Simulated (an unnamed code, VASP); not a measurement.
# CdF2 in two plane-wave programs

Wanted: the spread between two codes on one cell, functional and k mesh. The cell is taken from a series of runs on this material, whose earlier steps may have relaxed, scaled, displaced or heated it; both programs get it as it stands.

Main program and level: unnamed code; plane waves, with VASP 6.6.1 beside it; zone-centre phonons at PBE.

## 1. Set-up

The cell holds 3 atoms: 1 Cd and 2 F. Cell: a = 3.696 Å, b = 3.590 Å, c = 27.600 Å, α = 90.0°, β = 90.0°, γ = 121.0°. Vacuum lies along c.

As a file:

```xyz
3
Lattice="3.6959 0.0000 0.0000 -1.8479 3.0776 0.0000 0.0000 0.0000 27.6000" Properties=species:S:1:pos:R:3
Cd    0.0000    0.0000   10.0000
F     0.0000    2.0535   10.9507
F     1.8479    1.0241    9.0493
```

## 2. VASP: zone-centre phonons, PBE

Second derivatives magnify differences that forces hide, and they need a tight electronic threshold.

Lines of VASP's logs that name or quote its potential files are left out.

File INCAR:

```
SYSTEM = CdF2
PREC = Accurate
ENCUT = 600
EDIFF = 1E-08
NELM = 120
ISMEAR = 0
SIGMA = 0.01
LREAL = .FALSE.
ALGO = Normal
GGA = PE
NBANDS = 19
LORBIT = 11
LWAVE = .FALSE.
LCHARG = .FALSE.
ISIF = 2
IBRION = 8
LASPH = .TRUE.
GGA_COMPAT = .FALSE.
EFERMI = MIDGAP
NELMDL = -8
KPAR = 2
```

File POSCAR:

```
CdF2
1.0
    3.6958821455      0.0000000000      0.0000000000
   -1.8479410728      3.0776229111      0.0000000000
    0.0000000000      0.0000000000     27.6000000000
Cd F
1 2
Direct
    0.0000000000      0.0000000000      0.3623188406
    0.3336144965      0.6672289930      0.3967662955
    0.6663855035      0.3327710070      0.3278713857
```

File KPOINTS:

```
Automatic mesh
0
Gamma
9 9 1
0 0 0
```

The projector-augmented-wave data sets are Cd and F (PBE family, release 64).

Launch:

```bash
$ mpirun -np 2 vasp_std
```

Numbers of over 12 decimals in the logs are rounded to 6 here.

Log:

```text
[banner, memory and clock lines left out]
running    2 mpi-ranks, on    1 nodes
 distrk:  each k-point on    1 cores,    2 groups
 distr:  one band on    1 cores,    1 groups

 POSCAR found type information on POSCAR CdF
 POSCAR found :  2 types and       3 ions
 LDA part: xc-table for (Slater+PW92), standard interpolation
 POSCAR, INCAR and KPOINTS ok, starting setup
 FFT: planning ... GRIDC
 FFT: planning ... GRID_SOFT
 FFT: planning ... GRID
 WAVECAR not read
 entering main loop
       N       E                     dE             d eps       ncg     rms          rms(c)
DAV:   1     0.262786890559E+03    0.26279E+03   -0.10339E+04   990   0.112E+03
DAV:   2     0.218179147399E+02   -0.24097E+03   -0.23039E+03  1357   0.267E+02
DAV:   3    -0.120950152267E+02   -0.33913E+02   -0.33842E+02  1061   0.116E+02
DAV:   4    -0.126361861143E+02   -0.54117E+00   -0.54078E+00  1140   0.172E+01
DAV:   5    -0.126402484528E+02   -0.40623E-02   -0.40618E-02  1100   0.134E+00
DAV:   6    -0.126402974240E+02   -0.48971E-04   -0.48971E-04  1134   0.147E-01
DAV:   7    -0.126402982200E+02   -0.79594E-06   -0.79595E-06  1119   0.157E-02
DAV:   8    -0.126402982357E+02   -0.15783E-07   -0.15768E-07  1160   0.210E-03    0.100E+01
DAV:   9    -0.106683346451E+02    0.19720E+01   -0.76646E+00  1346   0.443E+01    0.716E+00
DAV:  10    -0.107016987544E+02   -0.33364E-01   -0.94442E-01  1007   0.920E+00    0.459E+00
DAV:  11    -0.106812364946E+02    0.20462E-01   -0.30779E-01  1136   0.462E+00    0.112E+00
DAV:  12    -0.106622920314E+02    0.18944E-01   -0.85010E-02  1067   0.284E+00    0.168E-01
DAV:  13    -0.106631583295E+02   -0.86630E-03   -0.58322E-03  1026   0.855E-01    0.172E-01
DAV:  14    -0.106633233410E+02   -0.16501E-03   -0.54162E-04  1132   0.232E-01    0.670E-02
[...]
DAV:  21    -0.106637356327E+02   -0.29052E-05   -0.29541E-07  1098   0.255E-03    0.278E-04
DAV:  22    -0.106637360327E+02   -0.40003E-06   -0.30187E-08   942   0.882E-04    0.469E-04
DAV:  23    -0.106637363565E+02   -0.32379E-06   -0.40990E-08   934   0.828E-04    0.169E-04
DAV:  24    -0.106637365143E+02   -0.15779E-06   -0.10979E-08   938   0.716E-04    0.200E-04
DAV:  25    -0.106637367812E+02   -0.26695E-06   -0.82161E-09   860   0.638E-04    0.800E-05
DAV:  26    -0.106637368402E+02   -0.58931E-07   -0.41005E-10   939   0.163E-04    0.809E-05
DAV:  27    -0.106637369029E+02   -0.62716E-07   -0.59532E-10   867   0.198E-04    0.270E-05
DAV:  28    -0.106637369114E+02   -0.85079E-08    0.11923E-10   952   0.506E-05
   1 F= -.10663737E+02 E0= -.10663737E+02  d E =0.000000E+00
 Linear response reoptimize wavefunctions to high precision
DAV:   1    -0.106637369279E+02   -0.16556E-07    0.11656E-10   808   0.414E-05
DAV:   2    -0.106637369280E+02   -0.18190E-10    0.16148E-10   990   0.657E-06
 Linear response DOF=           6
 Linear response progress:
  Degree of freedom:   1/  6
       N       E                     dE             d eps       ncg     rms          rms(c)
RMM:   1    -0.436309735406E+00   -0.43631E+00   -0.23446E-01  1670   0.316E+00
RMM:   2    -0.434015823382E+00    0.22939E-02   -0.69929E-03  1507   0.533E-01    0.133E-01
RMM:   3    -0.433082145814E+00    0.93368E-03   -0.35312E-04  1487   0.116E-01    0.651E-02
RMM:   4    -0.432357058169E+00    0.72509E-03   -0.12547E-04  1608   0.766E-02    0.175E-02
RMM:   5    -0.432144051848E+00    0.21301E-03   -0.77993E-06  1615   0.225E-02    0.485E-03
RMM:   6    -0.432146748819E+00   -0.26970E-05   -0.72939E-07  1692   0.587E-03    0.864E-04
RMM:   7    -0.432148142416E+00   -0.13936E-05   -0.40964E-08  1688   0.140E-03    0.319E-04
RMM:   8    -0.432146738965E+00    0.14035E-05   -0.40255E-09  1741   0.363E-04    0.518E-05
RMM:   9    -0.432146018358E+00    0.72061E-06   -0.14308E-09  1640   0.166E-04    0.157E-05
RMM:  10    -0.432146064046E+00   -0.45688E-07   -0.68270E-10  1698   0.523E-05    0.338E-06
RMM:  11    -0.432146073649E+00   -0.96025E-08    0.44955E-10  1723   0.396E-05    0.133E-06
 first order change of Fermi-energy  -0.78053E-04
 force on displaced ion       1 direction 1 :  -5.828   0.000   0.000
 Linear response progress:
  Degree of freedom:   2/  6
       N       E                     dE             d eps       ncg     rms          rms(c)
RMM:   1    -0.435966722328E+00   -0.43597E+00   -0.23369E-01  1713   0.318E+00
RMM:   2    -0.433318517974E+00    0.26482E-02   -0.74383E-03  1509   0.541E-01    0.137E-01
RMM:   3    -0.432401587290E+00    0.91693E-03   -0.37427E-04  1503   0.119E-01    0.670E-02
RMM:   4    -0.431702831914E+00    0.69876E-03   -0.13393E-04  1640   0.786E-02    0.177E-02
RMM:   5    -0.431504181232E+00    0.19865E-03   -0.75671E-06  1660   0.221E-02    0.504E-03
RMM:   6    -0.431502290779E+00    0.18905E-05   -0.49789E-07  1683   0.503E-03    0.113E-03
RMM:   7    -0.431504398280E+00   -0.21075E-05   -0.69962E-08  1697   0.186E-03    0.664E-04
RMM:   8    -0.431503450762E+00    0.94752E-06   -0.18303E-08  1766   0.877E-04    0.750E-05
RMM:   9    -0.431502643642E+00    0.80712E-06   -0.19852E-09  1685   0.177E-04    0.277E-05
RMM:  10    -0.431502354613E+00    0.28903E-06   -0.10949E-09  1779   0.913E-05    0.132E-05
RMM:  11    -0.431502468731E+00   -0.11412E-06   -0.24976E-09  1800   0.102E-04    0.784E-06
RMM:  12    -0.431502459096E+00    0.96359E-08   -0.39917E-09  1800   0.606E-05    0.814E-06
[...]
RMM:   4    -0.458767626622E+00    0.73791E-03   -0.17841E-04  1793   0.924E-02    0.384E-02
RMM:   5    -0.458098796604E+00    0.66883E-03   -0.19010E-04  1800   0.787E-02    0.136E-02
RMM:   6    -0.458079025896E+00    0.19771E-04   -0.59853E-05  1768   0.379E-02    0.541E-03
RMM:   7    -0.458166971176E+00   -0.87945E-04   -0.93256E-06  1798   0.145E-02    0.323E-03
RMM:   8    -0.458180039153E+00   -0.13068E-04   -0.40968E-06  1838   0.806E-03    0.147E-03
RMM:   9    -0.458188127078E+00   -0.80879E-05   -0.47423E-06  1870   0.739E-03    0.530E-04
RMM:  10    -0.458186771526E+00    0.13556E-05   -0.71094E-07  1846   0.263E-03    0.354E-04
RMM:  11    -0.458187345213E+00   -0.57369E-06   -0.40188E-07  1864   0.187E-03    0.159E-04
RMM:  12    -0.458187176235E+00    0.16898E-06   -0.44013E-09  1851   0.724E-04    0.993E-05
RMM:  13    -0.458187327610E+00   -0.15138E-06    0.60311E-08  1872   0.600E-04    0.422E-05
RMM:  14    -0.458187439315E+00   -0.11170E-06   -0.11617E-07  1851   0.293E-04    0.206E-05
RMM:  15    -0.458187566173E+00   -0.12686E-06   -0.60538E-08  1835   0.182E-04    0.130E-05
RMM:  16    -0.458187501729E+00    0.64444E-07   -0.31802E-08  1845   0.172E-04    0.268E-06
RMM:  17    -0.458187488487E+00    0.13242E-07   -0.48323E-08  1792   0.838E-05    0.193E-06
RMM:  18    -0.458187499446E+00   -0.10959E-07   -0.16674E-08  1752   0.790E-05    0.466E-07
RMM:  19    -0.458187497792E+00    0.16543E-08   -0.63261E-08  1714   0.657E-05    0.314E-07
 first order change of Fermi-energy  -0.34932E-03
 force on displaced ion       1 direction 3 :   0.000  -1.031  -8.588
 Linear response progress:
  Degree of freedom:   4/  6
       N       E                     dE             d eps       ncg     rms          rms(c)
RMM:   1    -0.531138949807E+00   -0.53114E+00    0.70599E-01  3208   0.473E+00
RMM:   2    -0.528956535368E+00    0.21824E-02   -0.75814E-03  2419   0.663E-01    0.138E-01
RMM:   3    -0.530107036324E+00   -0.11505E-02   -0.41729E-04  2214   0.143E-01    0.788E-02
RMM:   4    -0.531513292648E+00   -0.14063E-02   -0.21402E-04  2362   0.996E-02    0.119E-02
RMM:   5    -0.531502358733E+00    0.10934E-04   -0.10201E-05  2623   0.171E-02    0.408E-03
RMM:   6    -0.531446437012E+00    0.55922E-04   -0.68618E-07  2552   0.573E-03    0.673E-04
RMM:   7    -0.531458933868E+00   -0.12497E-04   -0.63246E-08  2731   0.148E-03    0.342E-04
RMM:   8    -0.531461142689E+00   -0.22088E-05   -0.13631E-08  2741   0.737E-04    0.540E-05
RMM:   9    -0.531461131580E+00    0.11110E-07   -0.73048E-10  2835   0.129E-04    0.248E-05
RMM:  10    -0.531461188349E+00   -0.56769E-07    0.11712E-08  2757   0.980E-05    0.286E-06
RMM:  11    -0.531461181133E+00    0.72157E-08    0.41544E-08  2833   0.715E-05    0.172E-06
 first order change of Fermi-energy   0.13975E-03
 force on displaced ion       2 direction 1 :  -3.235  -0.001   0.000
 Linear response progress:
  Degree of freedom:   5/  6
       N       E                     dE             d eps       ncg     rms          rms(c)
RMM:   1    -0.530937292419E+00   -0.53094E+00    0.70562E-01  1972   0.473E+00
RMM:   2    -0.528291125684E+00    0.26462E-02   -0.81102E-03  1467   0.682E-01    0.148E-01
RMM:   3    -0.529449018795E+00   -0.11579E-02   -0.42457E-04  1346   0.143E-01    0.844E-02
RMM:   4    -0.530853046442E+00   -0.14040E-02   -0.20664E-04  1486   0.980E-02    0.120E-02
RMM:   5    -0.530855913698E+00   -0.28673E-05   -0.96374E-06  1651   0.167E-02    0.514E-03
RMM:   6    -0.530801507832E+00    0.54406E-04   -0.90854E-07  1640   0.660E-03    0.810E-04
RMM:   7    -0.530805265529E+00   -0.37577E-05   -0.37582E-08  1722   0.133E-03    0.395E-04
RMM:   8    -0.530809939470E+00   -0.46739E-05   -0.11580E-08  1597   0.715E-04    0.125E-04
RMM:   9    -0.530810492167E+00   -0.55270E-06   -0.79209E-09  1726   0.303E-04    0.316E-05
RMM:  10    -0.530810582464E+00   -0.90297E-07   -0.65907E-09  1779   0.110E-04    0.150E-05
RMM:  11    -0.530810596772E+00   -0.14308E-07   -0.73294E-09  1786   0.103E-04    0.739E-06
RMM:  12    -0.530810564816E+00    0.31956E-07   -0.72243E-09  1800   0.892E-05    0.631E-06
RMM:  13    -0.530810531820E+00    0.32996E-07    0.69340E-09  1802   0.873E-05    0.471E-06
RMM:  14    -0.530810556337E+00   -0.24516E-07    0.23680E-08  1828   0.889E-05    0.209E-06
RMM:  15    -0.530810546465E+00    0.98715E-08   -0.81192E-09  1754   0.798E-05    0.179E-06
 first order change of Fermi-energy  -0.30553E+00
 force on displaced ion       2 direction 2 :   0.000  -3.898  -0.389
 Linear response progress:
  Degree of freedom:   6/  6
       N       E                     dE             d eps       ncg     rms          rms(c)
RMM:   1    -0.564385903279E+00   -0.56439E+00    0.60463E-01  1899   0.458E+00
RMM:   2    -0.559579322081E+00    0.48066E-02   -0.84852E-03  1475   0.697E-01    0.155E-01
RMM:   3    -0.560506130394E+00   -0.92681E-03   -0.62306E-04  1675   0.166E-01    0.865E-02
RMM:   4    -0.561427286593E+00   -0.92116E-03   -0.21947E-04  1585   0.922E-02    0.160E-02
RMM:   5    -0.561545721339E+00   -0.11843E-03   -0.35406E-05  1774   0.305E-02    0.742E-03
RMM:   6    -0.561504026039E+00    0.41695E-04   -0.58475E-06  1692   0.129E-02    0.397E-03
RMM:   7    -0.561412314181E+00    0.91712E-04   -0.24665E-06  1745   0.789E-03    0.199E-03
RMM:   8    -0.561365165962E+00    0.47148E-04   -0.12393E-06  1755   0.449E-03    0.116E-03
RMM:   9    -0.561348904755E+00    0.16261E-04   -0.18401E-06  1846   0.522E-03    0.680E-04
RMM:  10    -0.561346592773E+00    0.23120E-05   -0.86648E-07  1858   0.313E-03    0.400E-04
RMM:  11    -0.561338733925E+00    0.78588E-05   -0.36930E-07  1842   0.193E-03    0.193E-04
RMM:  12    -0.561337601729E+00    0.11322E-05   -0.51978E-08  1848   0.595E-04    0.126E-04
RMM:  13    -0.561336059441E+00    0.15423E-05   -0.79195E-08  1878   0.849E-04    0.596E-05
RMM:  14    -0.561336032437E+00    0.27003E-07   -0.18106E-08  1868   0.257E-04    0.443E-05
RMM:  15    -0.561335442649E+00    0.58979E-06   -0.78726E-09  1875   0.369E-04    0.152E-05
RMM:  16    -0.561335254311E+00    0.18834E-06    0.48607E-08  1860   0.150E-04    0.121E-05
RMM:  17    -0.561335217709E+00    0.36601E-07   -0.16935E-08  1872   0.170E-04    0.392E-06
RMM:  18    -0.561335149456E+00    0.68254E-07   -0.84381E-08  1861   0.108E-04    0.323E-06
RMM:  19    -0.561335155621E+00   -0.61659E-08   -0.45491E-08  1840   0.950E-05    0.143E-06
 first order change of Fermi-energy  -0.20294E+01
 force on displaced ion       2 direction 3 :   0.000  -0.397  -4.840
 Linear response finished
```

OUTCAR, selected parts (step 2):

```text
ion  position               nearest neighbor table
   1  0.000  0.000  0.362-   3 2.26   2 2.26   3 2.32   2 2.32   3 2.32   2 2.32
   2  0.334  0.667  0.397-   1 2.26   1 2.32   1 2.32
   3  0.666  0.333  0.328-   1 2.26   1 2.32   1 2.32

  LATTYP: Found a base centered orthorhombic cell.
 ALAT       =     3.6958821455
 B/A-ratio  =     1.6654334689
 C/A-ratio  =     7.4677705926

 Subroutine GETGRP returns: Found  4 space group operations
 (whereof  2 operations were pure point group operations)

The static configuration has the point symmetry C_1h.
 The point group associated with its full space group is C_2h.

 Found     25 irreducible k-points:

   k-points           NKPTS =     25   k-points in BZ     NKDIM =     25   number of bands    NBANDS=     19

   dimension x,y,z NGX =    30 NGY =   30 NGZ =  224
   dimension x,y,z NGXF=    60 NGYF=   60 NGZF=  448

   ENCUT  =  600.0 eV  44.10 Ry    6.64 a.u.   7.38  7.17 55.12*2*pi/ulx,y,z

   NELECT =      26.0000    total number of electrons

 k-points in reciprocal lattice and weights: Automatic mesh
   0.00000000  0.00000000  0.00000000       0.012
   0.11111111  0.00000000  0.00000000       0.049
   0.22222222  0.00000000  0.00000000       0.049
   0.33333333  0.00000000  0.00000000       0.049
   0.44444444  0.00000000  0.00000000       0.049
   0.00000000  0.11111111  0.00000000       0.025
   0.11111111  0.11111111  0.00000000       0.049
   0.22222222  0.11111111  0.00000000       0.049
   0.33333333  0.11111111  0.00000000       0.049
[...]
0.00000000  0.44444444  0.00000000       0.025
   0.11111111  0.44444444  0.00000000       0.025

 average (electrostatic) potential at core
       1 -45.6294       2 -84.0347       3 -84.0347

  Total       -0.9742083     -0.2310581     -0.0133022      0.0000000      0.0306400     -0.0000000
  in kB       -4.9718703     -1.1792047     -0.0678876      0.0000000      0.1563713     -0.0000000
  external PRESSURE =      -2.0729875 kB  Pullay stress =       0.0000000 kB

  energy-cutoff  :      600.00
  volume of cell :      313.94
      direct lattice vectors                 reciprocal lattice vectors
     3.695882146  0.000000000  0.000000000     0.270571398  0.162463048  0.000000000
    -1.847941073  3.077622911  0.000000000     0.000000000  0.324926097  0.000000000
     0.000000000  0.000000000 27.600000000     0.000000000  0.000000000  0.036231884

 POSITION                                       TOTAL-FORCE (eV/Angst)
 -----------------------------------------------------------------------------------
      0.00000      0.00000     10.00000         0.000000      0.000000      0.000000
     -0.00000      2.05348     10.95075        -0.000000      0.016491      0.055374
      1.84794      1.02414      9.04925         0.000000     -0.016491     -0.055374
 -----------------------------------------------------------------------------------
    total drift:                                0.000000     -0.000002      0.000116

 Eigenvectors and eigenvalues of the dynamical matrix
 ----------------------------------------------------

   1 f  =    8.893756 THz    55.881120 2PiTHz  296.663783 cm-1    36.781605 meV
             X         Y         Z           dx          dy          dz
      0.000000  0.000000 10.000000     0.000000   -0.252975   -0.434320
     -0.000000  2.053479 10.950750    -0.000000    0.307260    0.528466
      1.847941  1.024144  9.049250    -0.000000    0.307260    0.528466

   2 f  =    8.364468 THz    52.555503 2PiTHz  279.008625 cm-1    34.592645 meV
             X         Y         Z           dx          dy          dz
      0.000000  0.000000 10.000000     0.000000    0.000000    0.000000
     -0.000000  2.053479 10.950750    -0.000000    0.139605    0.693189
      1.847941  1.024144  9.049250     0.000000   -0.139605   -0.693189

   3 f  =    7.663269 THz    48.149739 2PiTHz  255.619138 cm-1    31.692720 meV
             X         Y         Z           dx          dy          dz
      0.000000  0.000000 10.000000    -0.000000    0.434724   -0.252704
     -0.000000  2.053479 10.950750     0.000000   -0.528300    0.307371
      1.847941  1.024144  9.049250     0.000000   -0.528300    0.307371

   4 f  =    7.202188 THz    45.252680 2PiTHz  240.239122 cm-1    29.785842 meV
             X         Y         Z           dx          dy          dz
      0.000000  0.000000 10.000000    -0.000000   -0.000000    0.000000
     -0.000000  2.053479 10.950750    -0.000000    0.693189   -0.139605
      1.847941  1.024144  9.049250     0.000000   -0.693189    0.139605

   5 f  =    7.063613 THz    44.381992 2PiTHz  235.616782 cm-1    29.212745 meV
             X         Y         Z           dx          dy          dz
      0.000000  0.000000 10.000000    -0.503950   -0.000000    0.000000
     -0.000000  2.053479 10.950750     0.610751    0.000000   -0.000000
      1.847941  1.024144  9.049250     0.610751    0.000000   -0.000000

   6 f  =    6.783615 THz    42.622711 2PiTHz  226.277047 cm-1    28.054766 meV
             X         Y         Z           dx          dy          dz
      0.000000  0.000000 10.000000     0.000000    0.000000    0.000000
     -0.000000  2.053479 10.950750     0.707107    0.000000   -0.000000
      1.847941  1.024144  9.049250    -0.707107   -0.000000    0.000000

   7 f/i=    0.000994 THz     0.006243 2PiTHz    0.033145 cm-1     0.004109 meV
             X         Y         Z           dx          dy          dz
      0.000000  0.000000 10.000000    -0.000000    0.252826    0.826762
     -0.000000  2.053479 10.950750    -0.000000    0.103983    0.339793
      1.847941  1.024144  9.049250    -0.000000    0.103983    0.339793

   8 f/i=    0.003686 THz     0.023162 2PiTHz    0.122964 cm-1     0.015246 meV
             X         Y         Z           dx          dy          dz
      0.000000  0.000000 10.000000    -0.000000   -0.826498    0.252925
     -0.000000  2.053479 10.950750    -0.000000   -0.340115    0.103862
      1.847941  1.024144  9.049250    -0.000000   -0.340115    0.103862

   9 f/i=    0.010920 THz     0.068613 2PiTHz    0.364255 cm-1     0.045162 meV
             X         Y         Z           dx          dy          dz
      0.000000  0.000000 10.000000     0.863733   -0.000000    0.000000
     -0.000000  2.053479 10.950750     0.356347   -0.000000    0.000000
      1.847941  1.024144  9.049250     0.356347   -0.000000    0.000000

 ELASTIC MODULI CONTR FROM IONIC RELAXATION (kBar)
 Direction    XX          YY          ZZ          XY          YZ          ZX
 --------------------------------------------------------------------------------
 XX         -68.1960    -74.9311    -57.2091      0.0000     -2.8536     -0.0000
 YY         -74.9311    -87.2147    -62.7617      0.0000    -17.7058      0.0000
 ZZ         -57.2091    -62.7617    -47.9943      0.0000     -2.1030      0.0000
 XY           0.0000      0.0000      0.0000     -0.4251      0.0000      3.5722
 YZ          -2.8536    -17.7058     -2.1030      0.0000    -43.5936      0.0000
 ZX          -0.0000      0.0000      0.0000      3.5722      0.0000    -30.0180
 --------------------------------------------------------------------------------
```

The gap is read on the k-mesh alone, so it is an upper bound where the band edges lie off the mesh. Energies printed during the response cycles are not total energies of the cell.

(Part 1 of 2 ends here.)

[Lines on the potential files, build, host, timing and source positions are cut from VASP's logs without a mark.]

[Logs are printed without paths, hosts, clocks, repeated set-up lines and the standing remarks that a program may print on its own settings, such as how far it seeks lower states.]

[Hosts, paths, dates, database ids (printed as entryN), source tags and the programs' standing remarks are cut or masked in the printed files.]
